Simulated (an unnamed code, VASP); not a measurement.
# SnS2: VASP beside the unnamed code

Wanted: the spread between two codes on one cell, functional and k mesh. Of the first pair: The structure shown is the start of the unnamed-code relaxation below; VASP solves that cell, so the two are compared at the walk's first step.

Program: the unnamed code. Level of theory: plane waves, with VASP 6.6.1 beside it; PBE with D3(BJ). Results are calculated unless marked as measured.

**1. The starting structure**

It takes space group P-3m1 (No. 164, trigonal). The conventional cell has a = 3.760 Å, b = 3.760 Å, c = 5.900 Å, α = 90.00°, β = 90.00°, γ = 120.00°. Nearest to S lie 3 Sn at 2.63 Å. Sn has 6 S at 2.63 Å nearest. Farther neighbours and most contacts between anions are not listed.

Coordinates:

```cif
data_structure
_symmetry_space_group_name_H-M 'P-3m1'
_symmetry_Int_Tables_number 164
_cell_length_a 3.7600
_cell_length_b 3.7600
_cell_length_c 5.9000
_cell_angle_alpha 90.000
_cell_angle_beta 90.000
_cell_angle_gamma 120.000
_cell_volume 72.24
loop_
_atom_site_label
_atom_site_type_symbol
_atom_site_symmetry_multiplicity
_atom_site_Wyckoff_symbol
_atom_site_fract_x
_atom_site_fract_y
_atom_site_fract_z
_atom_site_occupancy
S1 S 2 d 0.33333 0.66667 0.74915 1
Sn1 Sn 1 a 0.00000 0.00000 0.00000 1
```

**2. The unnamed code: relaxation, PBE with D3(BJ)**

The unnamed code runs on its default PAW (the set named soft_2) files.

The two programs are compared at the cell with which this relaxation starts, whose forces are those of its first step.

File input.yaml:

```yaml
crystal:
  lattice:
    - [3.76, 0.0, 0.0]
    - [-1.88, 3.2562555182, 0.0]
    - [0.0, 0.0, 5.9]
  atoms:
    - { symbol: S, position: [0.3333333333, 0.6666666667, 0.0] }
    - { symbol: Sn, position: [0.0, 0.0, 0.2508474576] }
    - { symbol: S, position: [0.6666666667, 0.3333333333, 0.5016949153] }
kpoints:
  mp_grid: { grid: [8, 8, 4] }
scf:
  occupations: { method: fixed }
  max_iter: 120
hamiltonian:
  xc: pbe
  dispersion: d3bj
output: {}
relax:
  f_tol: 0.01
  max_steps: 40
  cell: { fix: [a, b, angles] }
```

Run with:

```
> dft run input.yaml --threads 4 --pin off --max-ram 10240MiB --backend cpu --events-out ev --progress --plain --runs-dir out
```

Numbers of over 12 decimals in the logs are rounded to 6 here.

Log:

```text
Engine: dft, x86_64-unknown-linux-gnu
Pseudopotentials: kind: paw
Pseudopotential: S, paw, valence charge 6, recommended cutoff 420 eV (normal), S.paw
Pseudopotential: Sn, paw, valence charge 14, recommended cutoff 420 eV (normal), Sn.paw
Functional definition: PBE
  parameter kappa = 0.804
  parameter beta = 0.066725
  exchange = pbe_x(kappa = kappa, mu = beta*pi^2/3)
  correlation = pbe_c(beta = beta)
Crystal: 3 atoms, lattice volume = 72.237 Å³
Basis set: ecut = 420 eV, 1411 PW (Γ), exchange–correlation on 54×54×80 points (8 copies of the dense FFT grid, shifted against one another)
Bands: 17, of which v1, the nominal top of the filled ones, is band 13 counted from 1 (12 counted from 0)
Symmetry: 12 space group operations
Space group: P-3m1 (ITA 164), of the structure as read, at distance tolerance 4.2e-5 Å
k-points: 35 of 256
Non-local potential: S, projectors of the file, l = 0: 2, l = 1: 2, l = 2: 2
Non-local potential: Sn, projectors of the file, l = 0: 2, l = 1: 2, l = 2: 2, l = 3: 2
PAW form: soft (Blöchl's): semilocal exchange-correlation on the pseudo side does not see the compensation charge
PAW one-centre angular grid: S, 110 points (default); XC on 64 Gauss nodes
PAW one-centre angular grid: Sn, 590 points (default); XC on 64 Gauss nodes
Initial density: superposition of atomic densities (neutral atoms: chi_scale 0, normalization atom), corrected by the library's trained network
Initial wavefunctions: pseudopotential atomic-orbital guess
Functional: x = pbe(κ = 0.804, μ = 0.219515), c = pbe(β = 0.066725)
SCF iter   1: F=—  HF=-7830.348143 eV  |F-HF|=—  |Δ(HF+E_count)|=         —  Δρ=1.14e-3  dr2=4.79e-4  ethr=1.77e-3  ⟨swp⟩=5.0  Hψ=2796  notcnv=0  defer=66
preconditioner: auto → Resta (q_TF=auto, 2.301 Å⁻¹)  ε∞=3.0  [insulator: Δε(μ)=1.192 eV  Ē_g=15.774 eV  n_scr=22 (ndim 8)  ℏωp=22.3 eV  f_vac=0.024  ε∞_Penn≈3.0]
SCF iter   2: F=—  HF=-7830.347715 eV  |F-HF|=—  |Δ(HF+E_count)|=   4.28e-4  Δρ=5.99e-4  dr2=1.81e-4  ethr=1.84e-6  ⟨swp⟩=2.0  Hψ=1401  notcnv=0  defer=70
SCF iter   3: F=—  HF=-7830.347889 eV  |F-HF|=—  |Δ(HF+E_count)|=   1.74e-4  Δρ=2.65e-4  dr2=3.66e-5  ethr=6.94e-7  ⟨swp⟩=2.0  Hψ=1120  notcnv=0  defer=70
SCF iter   4: F=—  HF=-7830.347902 eV  |F-HF|=—  |Δ(HF+E_count)|=   1.34e-5  Δρ=1.06e-4  dr2=7.17e-6  ethr=1.41e-7  ⟨swp⟩=2.8  Hψ=1092  notcnv=0  defer=59
iter 5 did not close the SCF: its close was put off for the readings that it lacked (scf_convergence_deferred on its scf_iter line)
SCF iter   5: F=-7830.347901 eV  HF=-7830.347901 eV  |F-HF|=1.25e-7  |Δ(HF+E_count)|=   8.15e-7  Δρ=7.75e-6  dr2=5.61e-8  ethr=2.76e-8  ⟨swp⟩=2.0  Hψ=1050  notcnv=0  defer=65
SCF iter   6: F=-7830.347901 eV  HF=-7830.347901 eV  |F-HF|=3.22e-8  |Δ(HF+E_count)|=   1.68e-7  Δρ=7.74e-6  dr2=3.36e-8  ethr=2.16e-10  ⟨swp⟩=3.0  Hψ=2471  notcnv=0
SCF 1 converged in 6 iterations: F = -7830.347901 eV  dr2 = 3.36e-8
  greatest PAW one-centre occupation: 0.993 electrons in one spin orbital (limit 2), on the Sn atom at site 1 (counted from 0), in its partial waves of l = 2
relax step   1: F+E_penalty+E_count = -7830.34790119 eV  Δ(F+E_penalty+E_count) = +0.000e0 eV  max|allowed force component| = 2.745e-1 eV/Å  Δτ_max = 0.0000 Å  P = -3.693 GPa  Ω = 72.237 Å³  fix = [a, b, alpha, beta, gamma]  reactions: a -4.282, b -4.282 GPa  (6 SCF iters, dr2 threshold 1.00e-7 eV, accepted)
[...]
relax step   4: F+E_penalty+E_count = -7830.36390713 eV  Δ(F+E_penalty+E_count) = -4.871e-3 eV  max|allowed force component| = 2.871e-2 eV/Å  Δτ_max = 0.0221 Å  P = -2.223 GPa  Ω = 70.077 Å³  energy of the carried Pulay correction = +4.874e-4 eV  fix = [a, b, alpha, beta, gamma]  reactions: a -3.288, b -3.288 GPa  (5 SCF iters, dr2 threshold 3.00e-7 eV, accepted)
[...]
relax step   5: F+E_penalty+E_count = -7830.36475834 eV  Δ(F+E_penalty+E_count) = -8.512e-4 eV  max|allowed force component| = 1.154e-2 eV/Å  Δτ_max = 0.0179 Å  P = -2.093 GPa  Ω = 69.228 Å³  energy of the carried Pulay correction = +6.831e-4 eV  fix = [a, b, alpha, beta, gamma]  reactions: a -3.198, b -3.198 GPa  (5 SCF iters, dr2 threshold 5.15e-8 eV, accepted)
[...]
relax step   6: F+E_penalty+E_count = -7830.36475956 eV  Δ(F+E_penalty+E_count) = -1.217e-6 eV  max|allowed force component| = 1.763e-3 eV/Å  Δτ_max = 0.0015 Å  P = -2.163 GPa  Ω = 69.360 Å³  energy of the carried Pulay correction = +6.524e-4 eV  fix = [a, b, alpha, beta, gamma]  reactions: a -3.248, b -3.248 GPa  (4 SCF iters, dr2 threshold 3.42e-8 eV, accepted)
[...]
relax step   7: F+E_penalty+E_count = -7830.36417597 eV  Δ(F+E_penalty+E_count) = +5.836e-4 eV  max|allowed force component| = 2.023e-3 eV/Å  Δτ_max = 0.0000 Å  P = -2.163 GPa  Ω = 69.360 Å³  fix = [a, b, alpha, beta, gamma]  reactions: a -3.245, b -3.245 GPa  stress off target by 4.30e-4 GPa on what of the cell is left free  SCF on the basis re-selected at this cell (its energy is not comparable with the rows above)  (5 SCF iters)
basis re-selected at this cell: Δ(F+E_penalty+E_count) = +5.836e-4 eV, ΔP = -0.000 GPa vs the last step (what re-selecting the basis moved, of the pressure what is left beyond the Pulay correction that the steps carried, after the strain that the cell walked since its last selection, with what the two solves' SCF thresholds leave and, on support functions, any second-order correction that the steps lacked; it is no m [...]
SCF converged after 5 iterations
Free energy (F): -7830.364176 eV
Harris-Foulkes:  -7830.364176 eV  (|F-HF|=2.36e-11)
Internal energy: -7830.364176 eV  (E = F + TS)
E sigma→0 (E₀):  -7830.364176 eV
Fermi energy:    6.636539 eV
--- Per-component energies (eV) ---
  E_band       = -123.506853
  E_kinetic    = 399.136677
  E_local      = -1516.824844  (includes V_loc(G=0)·N_el)
  E_nonlocal   = 26.830816
  E_hartree    = 804.923928
  E_xc         = -574.210961
  E_vxc        = -268.060137  (∫ρ·V_xc dr)
  E_paw        = -5342.878171  (= ΣΔE_a)
  E_vpaw       = -374.437246  (= ΣTr[D̂ρ^β])
  E_aug_tail   = 0.000003  (compensation charges beyond the density's cutoff)
  E_ewald      = -1626.380872
  E_disp       = -0.960751  (pairwise vdW)
  E_smearing   = -0.000000  (= −TS)
  E_closure    = 0.000000  (closes the sum)
  Σ components = -7830.364176   (vs F -7830.364176, Δ=0.00e0)
--- Forces (eV/Å), atoms counted from 1 ---
  atom   1  S      0.00000000    -0.00000000    -0.00202288
  atom   2  Sn    -0.00000000    -0.00000000     0.00000000
  atom   3  S      0.00000000     0.00000000     0.00202288
  max |Σ_I F_I| component: 4.63e-17 eV/Å
--- Stress (GPa, compression-positive) ---
       -3.245194       0.000000      -0.000000
       -0.000000      -3.245194       0.000000
       -0.000000       0.000000       0.000430
  P = ⅓ Tr σ = -2.1633 GPa (-21.633 kbar)
--- Relaxed structure (6 steps of the walk, 5 accepted, 1 SCFs on fresh bases) ---
  F+E_penalty+E_count = -7830.36417597 eV   max|allowed force component| = 2.023e-3 eV/Å   (the final SCF, on the basis selected at the relaxed cell)
  cell:  # Å, volume = 69.3600 Å³
    - [3.760000, 0, 0]
    - [-1.880000, 3.256256, 0]
    - [0, 0, 5.665034]
  atoms:
    - { symbol: S, position: [0.333333, 0.666667, -0.00437949] }
    - { symbol: Sn, position: [0, 0, 0.250847] }
    - { symbol: S, position: [0.666667, 0.333333, 0.506074] }
```

The job ended after 3.2 s (4 threads of AMD EPYC 9R45 (Zen 5), shared host; peak memory 0.46 GiB).

The column dr2 measures how far the density is from self-consistency, as an energy; F and HF (Harris–Foulkes) agree once it is small.

**3. VASP: single point, PBE with D3(BJ), start cell, pair 1**

The same cell, functional and mesh now go to VASP, with its own data sets.

Lines of VASP's logs that name or quote its potential files are left out.

File INCAR:

```
SYSTEM = SnS2
PREC = Accurate
ENCUT = 400
EDIFF = 1E-06
NELM = 120
ISMEAR = 0
SIGMA = 0.01
LREAL = .FALSE.
ALGO = Normal
GGA = PE
IVDW = 12
NBANDS = 19
LORBIT = 11
LWAVE = .FALSE.
LCHARG = .FALSE.
ISIF = 2
LASPH = .TRUE.
GGA_COMPAT = .FALSE.
EFERMI = MIDGAP
```

File POSCAR:

```
SnS2
1.0
    3.7600000000      0.0000000000      0.0000000000
   -1.8800000000      3.2562560000      0.0000000000
    0.0000000000      0.0000000000      5.9000000000
S Sn
2 1
Direct
    0.3333333333      0.6666666667      1.0000000000
    0.6666666667      0.3333333333      0.5016949152
    0.0000000000      0.0000000000      0.2508474576
```

File KPOINTS:

```
Automatic mesh
0
Gamma
8 8 4
0 0 0
```

The projector-augmented-wave data sets are S and Sn_d (PBE family, release 64).

Run with:

```
> mpirun -np 1 vasp_std
```

Log:

```text
[banner, memory and clock lines left out]
running    1 mpi-ranks, on    1 nodes
 distrk:  each k-point on    1 cores,    1 groups
 distr:  one band on    1 cores,    1 groups

 POSCAR found type information on POSCAR S Sn
 POSCAR found :  2 types and       3 ions
 LDA part: xc-table for (Slater+PW92), standard interpolation
 POSCAR, INCAR and KPOINTS ok, starting setup
 FFT: planning ... GRIDC
 FFT: planning ... GRID_SOFT
 FFT: planning ... GRID
 WAVECAR not read
 entering main loop
       N       E                     dE             d eps       ncg     rms          rms(c)
DAV:   1     0.193489852719E+03    0.19349E+03   -0.11081E+04  1345   0.139E+03
DAV:   2     0.811250063438E+01   -0.18538E+03   -0.17976E+03  1462   0.360E+02
DAV:   3    -0.129674032273E+02   -0.21080E+02   -0.20728E+02  1631   0.113E+02
DAV:   4    -0.136555731003E+02   -0.68817E+00   -0.68674E+00  1633   0.222E+01
DAV:   5    -0.136731467730E+02   -0.17574E-01   -0.17572E-01  1810   0.357E+00    0.787E+00
DAV:   6    -0.131825275429E+02    0.49062E+00   -0.11104E+00  2011   0.109E+01    0.575E+00
DAV:   7    -0.131654328017E+02    0.17095E-01   -0.25816E-01  1554   0.308E+00    0.212E+00
DAV:   8    -0.131657553654E+02   -0.32256E-03   -0.23787E-02  1753   0.145E+00    0.560E-01
DAV:   9    -0.131662352470E+02   -0.47988E-03   -0.29098E-03  1610   0.413E-01    0.148E-01
DAV:  10    -0.131662513862E+02   -0.16139E-04   -0.34138E-04  1611   0.121E-01    0.713E-02
DAV:  11    -0.131663118102E+02   -0.60424E-04   -0.89059E-05  1464   0.586E-02    0.299E-02
DAV:  12    -0.131663103360E+02    0.14742E-05   -0.36007E-06  1666   0.134E-02    0.152E-02
DAV:  13    -0.131663125761E+02   -0.22401E-05   -0.42065E-06  1440   0.147E-02    0.731E-03
DAV:  14    -0.131663125635E+02    0.12543E-07   -0.10987E-07   938   0.258E-03
   1 F= -.14085066E+02 E0= -.14085066E+02  d E =0.000000E+00
```

OUTCAR, selected parts (step 3):

```text
ion  position               nearest neighbor table
   1  0.333  0.667  0.000-   3 2.63   3 2.63   3 2.63
   2  0.667  0.333  0.502-   3 2.63   3 2.63   3 2.63
   3  0.000  0.000  0.251-   2 2.63   1 2.63   2 2.63   1 2.63   2 2.63   1 2.63

  LATTYP: Found a hexagonal cell.
 ALAT       =     3.7600000000
 C/A-ratio  =     1.5691489362

 Subroutine GETGRP returns: Found 12 space group operations
 (whereof  6 operations were pure point group operations)

The static configuration has the point symmetry C_3v.
 The point group associated with its full space group is D_3d.

 Found     35 irreducible k-points:

   k-points           NKPTS =     35   k-points in BZ     NKDIM =     35   number of bands    NBANDS=     19

   dimension x,y,z NGX =    28 NGY =   28 NGZ =   40
   dimension x,y,z NGXF=    56 NGYF=   56 NGZF=   80

   ENCUT  =  400.0 eV  29.40 Ry    5.42 a.u.   6.13  6.13  9.62*2*pi/ulx,y,z

   NELECT =      26.0000    total number of electrons

 k-points in reciprocal lattice and weights: Automatic mesh
   0.00000000  0.00000000  0.00000000       0.004
   0.12500000  0.00000000  0.00000000       0.023
   0.25000000  0.00000000  0.00000000       0.023
   0.37500000  0.00000000  0.00000000       0.023
   0.50000000  0.00000000  0.00000000       0.012
   0.12500000  0.12500000  0.00000000       0.023
   0.25000000  0.12500000  0.00000000       0.047
   0.37500000  0.12500000  0.00000000       0.047
   0.25000000  0.25000000  0.00000000       0.023
[...]
0.25000000  0.25000000  0.50000000       0.023
   0.37500000  0.25000000  0.50000000       0.023

 average (electrostatic) potential at core
       1 -86.4056       2 -86.4056       3-102.4951

 E-fermi :   4.7521

 k-point     1 :       0.0000    0.0000    0.0000
  band No.  band energies     occupation
    ...
      9       3.3600      2.00000
     10       3.3600      2.00000
     11       3.5898      2.00000
     12       3.5898      2.00000
     13       4.1529      2.00000
     14       5.4731      0.00000
     15       7.4800      0.00000
     16       9.2229      0.00000
     17       9.2229      0.00000
     18      13.1305      0.00000
    ...

 k-point     2 :       0.1250    0.0000    0.0000
  band No.  band energies     occupation
    ...
      9       2.1637      2.00000
     10       2.8638      2.00000
     11       3.0487      2.00000
     12       3.8151      2.00000
     13       4.1321      2.00000
     14       6.2625      0.00000
     15       8.1288      0.00000
     16       8.9925      0.00000
     17       9.4934      0.00000
     18      12.3409      0.00000
    ...

 k-point     3 :       0.2500    0.0000    0.0000
  band No.  band energies     occupation
    ...
      9       0.8496      2.00000
     10       2.0259      2.00000
     11       2.2320      2.00000
     12       3.8523      2.00000
     13       3.9320      2.00000
     14       6.3414      0.00000
     15       8.4716      0.00000
     16       9.9054      0.00000
     17      10.0500      0.00000
     18      11.1867      0.00000
    ...

 Edisp (eV)   -0.91875

  Total      -1.98593    -1.98593    -1.17304     0.00000     0.00000     0.00000
  in kB     -44.04701   -44.04703   -26.01736     0.00000     0.00000     0.00000
  external pressure =      -38.04 kB  Pullay stress =        0.00 kB

  energy-cutoff  :      400.00
  volume of cell :       72.24
      direct lattice vectors                 reciprocal lattice vectors
     3.760000000  0.000000000  0.000000000     0.265957447  0.153550581  0.000000000
    -1.880000000  3.256256000  0.000000000     0.000000000  0.307101162  0.000000000
     0.000000000  0.000000000  5.900000000     0.000000000  0.000000000  0.169491525

 POSITION                                       TOTAL-FORCE (eV/Angst)
 -----------------------------------------------------------------------------------
     -0.00000      2.17084      0.00000        -0.000000      0.000000      0.278674
      1.88000      1.08542      2.96000         0.000000     -0.000000     -0.278674
      0.00000      0.00000      1.48000        -0.000000      0.000000      0.000000
 -----------------------------------------------------------------------------------
    total drift:                                0.000000      0.000000      0.000007

  FREE ENERGIE OF THE ION-ELECTRON SYSTEM (eV)
  ---------------------------------------------------
  free  energy   TOTEN  =       -14.0850655628 eV

  energy  without entropy=      -14.0850655628  energy(sigma->0) =      -14.08506556

 total charge
# of ion       s       p       d       tot
------------------------------------------
    1        1.367   2.309   0.000   3.676
    2        1.367   2.309   0.000   3.676
    3        1.030   0.972  10.111  12.113
--------------------------------------------------
tot          3.764   5.590  10.111  19.465

[... 3 further parts left out ...]
```

The run ends at a pressure of -3.80 GPa, with forces up to 0.28 eV/Å.

**4. Side by side**

Known differences besides the potentials themselves: fixed occupations in the unnamed code, narrow Gaussian smearing in VASP; the cutoff is 420 eV in the unnamed code and 400 eV in VASP. Total energies have different zeros and are not compared.

Forces (eV/Å; atoms numbered as in POSCAR):

```tsv
atom	unnamed code x, y, z	VASP x, y, z
S1	0.000, 0.000, 0.275	0.000, 0.000, 0.279
S2	0.000, 0.000, -0.275	0.000, 0.000, -0.279
Sn3	0.000, 0.000, 0.000	0.000, 0.000, 0.000
```

The forces differ by 1.9 meV/Å r.m.s., which is 1.5 % of the r.m.s. force of 0.131 eV/Å (both taken over all components).

**5. The unnamed code: relaxation, PBE with D3(BJ)**

This run makes the geometry at which the two programs are then compared. The cell compared in this pair holds 69.36 Å³, against 72.24 Å³ for the pair before.

The structure compared here is the end of the unnamed-code relaxation.

This is the run of step 2 again, met here at its other cell.

**6. VASP: single point, PBE with D3(BJ), cell relaxed in part, pair 2**

The same cell, functional and mesh now go to VASP, with its own data sets.

Edit INCAR of step 3 so:

```diff
@@ -2,3 +2,3 @@
 PREC = Accurate
-ENCUT = 400
+ENCUT = 500
 EDIFF = 1E-06
```

File POSCAR:

```
SnS2
1.0
    3.7600000000      0.0000000000      0.0000000000
   -1.8800000000      3.2562555182      0.0000000000
    0.0000000000      0.0000000000      5.6650343040
S Sn
2 1
Direct
    0.3333333333      0.6666666667      0.9956205064
    0.6666666667      0.3333333333      0.5060744088
    0.0000000000      0.0000000000      0.2508474576
```

KPOINTS is that of step 3.

Run with:

```
> mpirun -np 1 vasp_std
```

Log:

```text
[... set-up lines as in an earlier step ...]
 entering main loop
       N       E                     dE             d eps       ncg     rms          rms(c)
DAV:   1     0.208430202082E+03    0.20843E+03   -0.12469E+04  1345   0.162E+03
DAV:   2     0.108604017431E+02   -0.19757E+03   -0.19112E+03  1401   0.399E+02
DAV:   3    -0.129147081674E+02   -0.23775E+02   -0.23344E+02  1713   0.122E+02
DAV:   4    -0.136375672953E+02   -0.72286E+00   -0.72166E+00  1595   0.225E+01
[...]
DAV:  10    -0.131408029337E+02   -0.10336E-04   -0.33594E-04  1704   0.129E-01    0.720E-02
DAV:  11    -0.131408655133E+02   -0.62580E-04   -0.87718E-05  1447   0.579E-02    0.273E-02
DAV:  12    -0.131408646389E+02    0.87445E-06   -0.38568E-06  1738   0.148E-02
   1 F= -.14101389E+02 E0= -.14101389E+02  d E =0.000000E+00
```

OUTCAR, selected parts (step 6):

```text
 Edisp (eV)   -0.96052

  Total      -1.45250    -1.45250    -0.02781     0.00000     0.00000     0.00000
  in kB     -33.55199   -33.55199    -0.64239     0.00000     0.00000     0.00000
  external pressure =      -22.58 kB  Pullay stress =        0.00 kB

 POSITION                                       TOTAL-FORCE (eV/Angst)
 -----------------------------------------------------------------------------------
     -0.00000      2.17084      5.64022        -0.000000     -0.000000      0.003356
      1.88000      1.08542      2.86693        -0.000000      0.000000     -0.003356
      0.00000      0.00000      1.42106         0.000000     -0.000000      0.000000
 -----------------------------------------------------------------------------------
    total drift:                                0.000000      0.000000      0.000028

  FREE ENERGIE OF THE ION-ELECTRON SYSTEM (eV)
  ---------------------------------------------------
  free  energy   TOTEN  =       -14.1013889578 eV

  energy  without entropy=      -14.1013889578  energy(sigma->0) =      -14.10138896

[... 1 part as in an earlier step ...]

[... 2 further parts left out ...]
[key lines of the parts left out:]
E-fermi :   5.3535
```

The run ends at a pressure of -2.26 GPa, with forces up to 0.0034 eV/Å.

**7. Differences**

What differs besides the data sets and the points named for the pairs above, as far as they apply: the cutoff is 420 eV in the unnamed code and 500 eV in VASP; the unnamed code's pressure holds a Pulay correction, VASP's none. Total energies have different zeros and are not compared.

Both answers:

```tsv
quantity	unnamed code	VASP	difference
pressure (GPa)	-2.16	-2.26	+0.09
gap on the k mesh (eV)	1.030	1.044	-0.014
```

The largest component of a force difference here is 5 meV/Å. A gap on the mesh is an upper bound, since the band edges may lie between its points.

**8. What came out**

* r.m.s. force difference (single point, PBE with D3(BJ), start cell, pair 1): 1.9 meV/Å
* difference in gap on the k mesh (single point, PBE with D3(BJ), cell relaxed in part, pair 2): -0.014 eV

The difference in gap on the k mesh is -0.014 eV (single point, PBE with D3(BJ), cell relaxed in part, pair 2), within the 0.08 eV picked in this series as the mark of a large difference. Such differences can come from data sets, numerical settings and the points named under the comparisons, not from the functional's error against experiment.

[Lines on the potential files, build, host, timing and source positions are cut from VASP's logs without a mark.]

[Logs are printed without paths, hosts, clocks, repeated set-up lines and the standing remarks that a program may print on its own settings, such as how far it seeks lower states.]

[Hosts, paths, dates, database ids (printed as entryN), source tags and the programs' standing remarks are cut or masked in the printed files.]

[VASP runs that did not converge can be left out without a line of their own.]
